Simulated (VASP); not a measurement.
V3RuN:

```xyz
5
Lattice="3.8900 0.0000 0.0000 0.0000 3.8900 0.0000 0.0000 0.0000 3.8900" Properties=species:S:1:pos:R:3 pbc="T T T"
Ru    0.0000    0.0000    0.0000
V     0.0000    1.9450    1.9450
V     1.9450    0.0000    1.9450
V     1.9450    1.9450    0.0000
N     1.9450    1.9450    1.9450
```

The cell was built by a generator and needn't be a form met in nature.

```yaml
Program: VASP 6.6.1
Task: relaxation of cell and atoms
Functional: PBE
Potentials_or_basis: VASP PAW PBE potentials, release 64 (Ru_pv, V_sv, N)
Cutoff: 600 eV
k_mesh: 5 × 5 × 5
Occupations: fermi-dirac, width 0.1 eV
Spin: no spin polarisation
```

At the start: pressure 5.1 GPa; volume 11.77 Å³/atom.

Question: How do energy, volume and symmetry change on relaxing?

Answer: Over 3 steps the energy falls by 3.7 meV/atom and the volume is 12.01 Å³/atom (+2.0 %); space group Pm-3m (No. 221, to 0.05 Å).

The path:
```tsv
step	energy change (eV)	largest force (eV/Å)	pressure (GPa)	volume (Å³)
1	0.0000	0.0000	5.13	58.86
2	0.0342	0.0000	-7.85	62.13
3	-0.0186	0.0000	-0.04	60.06
```

Final structure:
```
CELL_PARAMETERS angstrom
3.91607 0.00000 0.00000
0.00000 3.91607 0.00000
0.00000 0.00000 3.91607
ATOMIC_POSITIONS crystal
Ru 0.00000 0.00000 0.00000
V 0.00000 0.50000 0.50000
V 0.50000 0.00000 0.50000
V 0.50000 0.50000 0.00000
N 0.50000 0.50000 0.50000
```

Caveat: the run has no spin polarisation.

Time and hardware: the PBE cell relaxation behind this (5 atoms in its input) needed 33 s of wall time on one MPI rank of Intel Xeon 6975P-C (Granite Rapids). Command: `mpirun -np 1 vasp_std > vasp.out`. The host was shared with other jobs.
